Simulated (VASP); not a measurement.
Calculation: r2SCAN meta-GGA, VASP's PBE PAW potentials (set 64) (plane waves; VASP). Each cell was relaxed at this level, without spin-orbit coupling.

Task: Which of these comes out without a gap?
A. ZnS, F-43m (216)
B. BeTe, F-43m (216)
C. YN, Fm-3m (225)
D. Pd, Fm-3m (225)

Result: D, Pd, Fm-3m (225). The others have gaps of 0.60 eV (YN, Fm-3m (225)), 2.37 eV (BeTe, F-43m (216)), 2.73 eV (ZnS, F-43m (216)).
